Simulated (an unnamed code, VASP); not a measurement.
# ZrSnSeS3 (1T-ZrSSe under 1T-SnS2, AC): VASP beside the unnamed code, part 2 of 2

One calculation is typed for both programs; each brings its own data sets. How far apart do they land? The cell is taken from a series of runs on this material, whose earlier steps may have relaxed, scaled, displaced or heated it; both programs get it as it stands.

VASP 6.6.1 and the unnamed code.

So far: Starting point; VASP: single point, PBE with D3(BJ).

### 3. The unnamed code: single point, PBE with D3(BJ)

Level of this step: the unnamed code beside VASP: Kohn-Sham DFT, plane waves, PBE with D3(BJ) (unnamed code).

The unnamed code runs on its default PAW (the set named soft_2) files.

The same cell, functional, mesh and smearing now go to the unnamed code, which takes its cutoff from its data sets.

Contents of input.yaml:

```yaml
crystal:
  lattice:
    - [3.6788294311, 0.0, 0.0]
    - [-1.8394147156, 3.1859597435, 0.0]
    - [0.0, 0.0, 27.4963349444]
  atoms:
    - { symbol: Se, position: [0.6666666667, 0.3333333333, 0.3273163503] }
    - { symbol: Zr, position: [0.0, 0.0, 0.3875725258] }
    - { symbol: S, position: [0.3333333333, 0.6666666667, 0.4387891244] }
    - { symbol: S, position: [0.3333333333, 0.6666666667, 0.5651285099] }
    - { symbol: Sn, position: [0.6666666667, 0.3333333333, 0.6188874185] }
    - { symbol: S, position: [0.0, 0.0, 0.6726836497] }
kpoints:
  mp_grid: { grid: [18, 18, 1] }
  band_path:
    path: [[0, 0, 0], [0.5, 0, 0], [0.33333333, 0.33333333, 0], [0, 0, 0]]
    npoints: 16
hamiltonian:
  xc: pbe
  dispersion: d3bj
scf:
  occupations: { method: fermi_dirac, width: 0.02585 }
  convergence: { dr2_threshold: 1.0e-10 }
efield:
  axis: 3
  dipole_correction: true
  ramp_position: 0.97
  ramp_width: 0.06
  amplitude: 0
output:
  dos: { projected: true, e_range: [-6, 5] }
  write_potential: true
  write_density: true
  volumetric_format: npy
  elf: true
```

On the command line:

```sh
$ dft run input.yaml --threads 2 --pin off --max-ram 3072MiB --backend cpu --events-out ev --progress --plain --runs-dir out
```

Numbers of over 12 decimals in the logs are rounded to 6 here.

Log:

```text
Engine: dft, x86_64-unknown-linux-gnu
Pseudopotentials: kind: paw
Pseudopotential: Se, paw, valence charge 16, recommended cutoff 420 eV (normal), Se.paw
Pseudopotential: Zr, paw, valence charge 12, recommended cutoff 420 eV (normal), Zr.paw
Pseudopotential: S, paw, valence charge 6, recommended cutoff 420 eV (normal), S.paw
Pseudopotential: Sn, paw, valence charge 14, recommended cutoff 420 eV (normal), Sn.paw
Functional definition: PBE
  parameter kappa = 0.804
  parameter beta = 0.066725
  exchange = pbe_x(kappa = kappa, mu = beta*pi^2/3)
  correlation = pbe_c(beta = beta)
Crystal: 6 atoms, lattice volume = 322.274 Å³
Basis set: ecut = 420 eV, 6295 PW (Γ)
Bands: 36, of which v1, the nominal top of the filled ones, is band 30 counted from 1 (29 counted from 0)
Symmetry: 6 space group operations
Space group: P3m1 (ITA 156), of the structure as read, at distance tolerance 6.9e-5 Å
k-points: 37 of 324 (time reversal used)
Non-local potential: Se, projectors of the file, l = 0: 2, l = 1: 2, l = 2: 3, l = 3: 1
Non-local potential: Zr, projectors of the file, l = 0: 3, l = 1: 2, l = 2: 2, l = 3: 2
Non-local potential: S, projectors of the file, l = 0: 2, l = 1: 2, l = 2: 2
Non-local potential: Sn, projectors of the file, l = 0: 2, l = 1: 2, l = 2: 2, l = 3: 2
PAW form: soft (Blöchl's): semilocal exchange-correlation on the pseudo side does not see the compensation charge
PAW one-centre angular grid: Se, 590 points (default); XC on 64 Gauss nodes
PAW one-centre angular grid: Zr, 590 points (default); XC on 64 Gauss nodes
PAW one-centre angular grid: S, 110 points (default); XC on 64 Gauss nodes
PAW one-centre angular grid: Sn, 590 points (default); XC on 64 Gauss nodes
Initial density: superposition of atomic densities (neutral atoms: chi_scale 0, normalization atom), corrected by the library's trained network
Initial wavefunctions: pseudopotential atomic-orbital guess
Functional: x = pbe(κ = 0.804, μ = 0.219515), c = pbe(β = 0.066725)
SCF iter   1: F=—  HF=-18390.463631 eV  |F-HF|=—  |Δ(HF+E_count)|=         —  Δρ=1.24e-3  dr2=4.64e-2  ethr=1.77e-3  p=-0.018 e·Å  D=-1.02e-2 V/Å  ΔV_dip=0.28 eV  dr2_dipole=1.37e-2  V_vac-E_F(+/−)=5.66/5.38 eV  ⟨swp⟩=10.9  Hψ=6474  notcnv=0
efield: sawtooth ramp at fractional position 0.9700 (set: `efield.ramp_position`, or a place that a band, a saddle search or an elastic batch's reference lends), width 0.0600; the density the first Hamiltonian is built on has a dipole p = -0.018 e·Å; the dipole correction subtracts the counter field D = -1.02e-2 V/Å, which shifts the + side's vacuum level by +0.28 eV against the − side's; the planar-averaged density in the ramp window peaks in size at 1.0e-5 e/Å³
preconditioner: auto → Resta (q_TF=auto, 2.062 Å⁻¹)  ε∞=3.1  [insulator: Δε(μ)=0.601 eV  Ē_g=8.029 eV  σ=0.026 eV  W_gap=1.00  n_scr=48 (ndim 8)  ℏωp=11.7 eV  f_vac=0.547  D(μ)=0.00/eV (n_scr^D=0)  ε∞_Penn≈3.1  vacuum switching on, ρ_ref=4.7e-3 e/Å³]
SCF iter   2: F=—  HF=-18390.465559 eV  |F-HF|=—  |Δ(HF+E_count)|=   1.93e-3  Δρ=1.31e-3  dr2=2.85e-2  ethr=7.73e-5  p=0.016 e·Å  D=9.09e-3 V/Å  ΔV_dip=-0.25 eV  dr2_dipole=4.66e-3  V_vac-E_F(+/−)=5.35/5.60 eV  ⟨swp⟩=3.4  Hψ=2642  notcnv=0  defer=60
SCF iter   3: F=—  HF=-18390.462424 eV  |F-HF|=—  |Δ(HF+E_count)|=   3.13e-3  Δρ=4.63e-4  dr2=2.00e-3  ethr=4.76e-5  p=0.003 e·Å  D=1.50e-3 V/Å  ΔV_dip=-0.04 eV  dr2_dipole=3.05e-4  V_vac-E_F(+/−)=5.44/5.48 eV  ⟨swp⟩=2.2  Hψ=1684  notcnv=0  defer=60
SCF iter   4: F=—  HF=-18390.462603 eV  |F-HF|=—  |Δ(HF+E_count)|=   1.78e-4  Δρ=1.96e-4  dr2=3.59e-4  ethr=3.33e-6  p=0.008 e·Å  D=4.45e-3 V/Å  ΔV_dip=-0.12 eV  dr2_dipole=5.05e-6  V_vac-E_F(+/−)=5.42/5.54 eV  ⟨swp⟩=2.0  Hψ=1836  notcnv=0  defer=60
SCF iter   5: F=—  HF=-18390.462589 eV  |F-HF|=—  |Δ(HF+E_count)|=   1.38e-5  Δρ=8.55e-5  dr2=4.87e-5  ethr=5.99e-7  p=0.009 e·Å  D=5.19e-3 V/Å  ΔV_dip=-0.14 eV  dr2_dipole=3.57e-8  V_vac-E_F(+/−)=5.42/5.56 eV  ⟨swp⟩=2.2  Hψ=1924  notcnv=0  defer=54
SCF iter   6: F=—  HF=-18390.462585 eV  |F-HF|=—  |Δ(HF+E_count)|=   3.90e-6  Δρ=3.67e-5  dr2=1.15e-5  ethr=8.12e-8  p=0.009 e·Å  D=5.22e-3 V/Å  ΔV_dip=-0.14 eV  dr2_dipole=9.28e-8  V_vac-E_F(+/−)=5.42/5.57 eV  ⟨swp⟩=2.1  Hψ=1865  notcnv=0  defer=54
SCF iter   7: F=—  HF=-18390.462590 eV  |F-HF|=—  |Δ(HF+E_count)|=   5.07e-6  Δρ=1.55e-5  dr2=2.46e-6  ethr=1.92e-8  p=0.010 e·Å  D=5.37e-3 V/Å  ΔV_dip=-0.15 eV  dr2_dipole=3.80e-7  V_vac-E_F(+/−)=5.42/5.57 eV  ⟨swp⟩=2.0  Hψ=1678  notcnv=0  defer=54
SCF iter   8: F=—  HF=-18390.462702 eV  |F-HF|=—  |Δ(HF+E_count)|=   1.12e-4  Δρ=9.43e-6  dr2=9.36e-7  ethr=4.11e-9  p=0.009 e·Å  D=5.29e-3 V/Å  ΔV_dip=-0.15 eV  dr2_dipole=4.62e-8  V_vac-E_F(+/−)=5.43/5.57 eV  ⟨swp⟩=2.0  Hψ=1649  notcnv=0  defer=54
SCF iter   9: F=—  HF=-18390.462702 eV  |F-HF|=—  |Δ(HF+E_count)|=   3.44e-8  Δρ=3.17e-6  dr2=8.59e-8  ethr=1.56e-9  p=0.009 e·Å  D=5.30e-3 V/Å  ΔV_dip=-0.15 eV  dr2_dipole=1.47e-9  V_vac-E_F(+/−)=5.43/5.57 eV  ⟨swp⟩=2.3  Hψ=1712  notcnv=0  defer=54
SCF iter  10: F=—  HF=-18390.462702 eV  |F-HF|=—  |Δ(HF+E_count)|=   1.88e-8  Δρ=1.13e-6  dr2=5.83e-9  ethr=1.43e-10  p=0.009 e·Å  D=5.30e-3 V/Å  ΔV_dip=-0.15 eV  dr2_dipole=6.47e-11  V_vac-E_F(+/−)=5.42/5.57 eV  ⟨swp⟩=2.0  Hψ=1722  notcnv=0  defer=54
SCF iter  11: F=—  HF=-18390.462702 eV  |F-HF|=—  |Δ(HF+E_count)|=   5.83e-9  Δρ=3.96e-7  dr2=1.79e-9  ethr=9.72e-12  p=0.009 e·Å  D=5.30e-3 V/Å  ΔV_dip=-0.15 eV  dr2_dipole=3.85e-10  V_vac-E_F(+/−)=5.42/5.57 eV  ⟨swp⟩=2.0  Hψ=2054  notcnv=0  defer=54
SCF iter  12: F=—  HF=-18390.462702 eV  |F-HF|=—  |Δ(HF+E_count)|=  1.13e-10  Δρ=2.62e-7  dr2=1.38e-9  ethr=2.98e-12  p=0.009 e·Å  D=5.30e-3 V/Å  ΔV_dip=-0.15 eV  dr2_dipole=2.73e-10  V_vac-E_F(+/−)=5.43/5.57 eV  ⟨swp⟩=2.1  Hψ=1696  notcnv=0  defer=54
SCF iter  13: F=-18390.462702 eV  HF=-18390.462702 eV  |F-HF|=8.37e-11  |Δ(HF+E_count)|=  1.38e-10  Δρ=8.24e-8  dr2=9.01e-11  ethr=1.00e-12  p=0.009 e·Å  D=5.30e-3 V/Å  ΔV_dip=-0.15 eV  dr2_dipole=1.40e-11  V_vac-E_F(+/−)=5.43/5.57 eV  ⟨swp⟩=8.5  Hψ=4127  notcnv=0
the search or the solves at the SCF's close seem to have found levels that the self-consistency loop had missed (the run counts 1). By its estimate they hold under 1e-12 electrons; where the run keeps them, the occupations were computed again with them
SCF 1 converged in 13 iterations: F = -18390.462702 eV  dr2 = 9.01e-11
  greatest PAW one-centre occupation: 1.000 electrons in one spin orbital (limit 2), on the Se atom at site 0 (counted from 0), in its partial waves of l = 2
NSCF: frozen V_eff on 49 k-points
efield: sawtooth ramp at fractional position 0.9700 (kept from the solve that this one continues, or follows in the run), width 0.0600; the density the first Hamiltonian is built on has a dipole p = 0.009 e·Å; the dipole correction subtracts the counter field D = 5.30e-3 V/Å, which shifts the + side's vacuum level by -0.15 eV against the − side's; the planar-averaged density in the ramp window peaks in size at 6.9e-6 e/Å³
WARN: The output density's exchange-correlation potential varies sharply where the density is thin. Do not read a vacuum level from v_tot or v_xc, or from such a field of the output density. On a cell that repeats whose density bears no net charge and no dipole along the vacuum's axis use v_es (v_loc + v_h of the components); under efield.dipole_correction with no amplitude use v_es + v_field, which holds any externa [...]
SCF converged after 13 iterations
Free energy (F): -18390.462702 eV
Harris-Foulkes:  -18390.462702 eV  (|F-HF|=8.37e-11)
Internal energy: -18390.462697 eV  (E = F + TS)
E sigma→0 (E₀):  -18390.462700 eV
Entropy (-TS):   -0.000005 eV (-0.001 meV/atom)
Fermi energy:    0.387566 eV
Dipole field:    D = 0.005303 V/Å  (p = 0.009445 e·Å, saw-weighted, corrected)
Work function:   Φ+ = 5.4250 eV   Φ− = 5.5708 eV
Levels:          The Fermi level and band energies are counted from a zero that moves with the ramp; work functions are not
--- Per-component energies (eV) ---
  E_band       = -1108.941779
  E_kinetic    = 958.999884
  E_local      = -44312.780825  (includes V_loc(G=0)·N_el)
  E_nonlocal   = -462.696798
  E_hartree    = 21796.701667
  E_xc         = -938.590162
  E_vxc        = -646.306077  (∫ρ·V_xc dr)
  E_paw        = -10807.829658  (= ΣΔE_a)
  E_vpaw       = -239.763611  (= ΣTr[D̂ρ^β])
  E_aug_tail   = -0.000563  (compensation charges beyond the density's cutoff)
  E_efield     = 0.000025  (sawtooth field / dipole correction)
  E_vefield    = 0.202445  (∫n·V_field dr)
  E_ewald      = 15377.409214
  E_disp       = -1.675481  (pairwise vdW)
  E_smearing   = -0.000005  (= −TS)
  E_closure    = 0.000000  (closes the sum)
  Σ components = -18390.462702   (vs F -18390.462702, Δ=0.00e0)
--- Band table (eV; the first three rows and the last of 37) ---
  k-point 0: bands = [... 26 lower, -1.0932, -0.9821, 0.2047, 0.2047, 1.4150, 1.4352, 1.4352, 2.2222, ... 2 higher]
  k-point 1: bands = [... 26 lower, -1.0499, -0.9083, -0.0705, 0.0814, 1.4864, 1.5648, 1.5755, 2.2909, ... 2 higher]
  k-point 2: bands = [... 26 lower, -1.0030, -0.8512, -0.5729, -0.1739, 1.4894, 1.8339, 1.8780, 2.4523, ... 2 higher]
  k-point 36: bands = [... 26 lower, -1.8998, -1.8607, -1.5924, -1.4252, 1.6711, 2.2468, 2.6771, 2.9141, ... 2 higher]
```

Wall time 85 s (2 threads of Intel Xeon at 2.50GHz (Skylake/Cascade Lake), shared host); peak memory 0.86 GiB.

### 4. Side by side

Known differences besides the potentials themselves: the data sets hold 60 valence electrons in the unnamed code (on its default PAW (the set named soft_2) files) and 50 in VASP; the cutoff is 420 eV in the unnamed code and 400 eV in VASP. Total energies have different zeros and are not compared.

Both answers:

| quantity | unnamed code | VASP | difference |
| --- | --- | --- | --- |
| gap on the k mesh (eV) | 0.381 | 0.388 | -0.007 |

A gap on the mesh is an upper bound, since the band edges may lie between its points. Where the cell holds vacuum, a pressure given here is an average over it and none of the material.

### 5. What came out

```
difference in gap on the k mesh (single point, PBE with D3(BJ)) : -0.0068 eV
```

What this shows: The difference in gap on the k mesh is -0.0068 eV (single point, PBE with D3(BJ)), within the 0.08 eV picked in this series as the mark of a large difference. The data sets hold unlike numbers of valence electrons (60 in the unnamed code and 50 in VASP), so part of the differences may come from the potentials. Such differences can come from data sets, numerical settings and the points named under the comparisons, not from the functional's error against experiment.

[Lines on the potential files, build, host, timing and source positions are cut from VASP's logs without a mark.]

[Logs are printed without paths, hosts, clocks, repeated set-up lines and the standing remarks that a program may print on its own settings, such as how far it seeks lower states.]

[Hosts, paths, dates, database ids (printed as entryN), source tags and the programs' standing remarks are cut or masked in the printed files.]

[VASP runs that did not converge can be left out without a line of their own.]
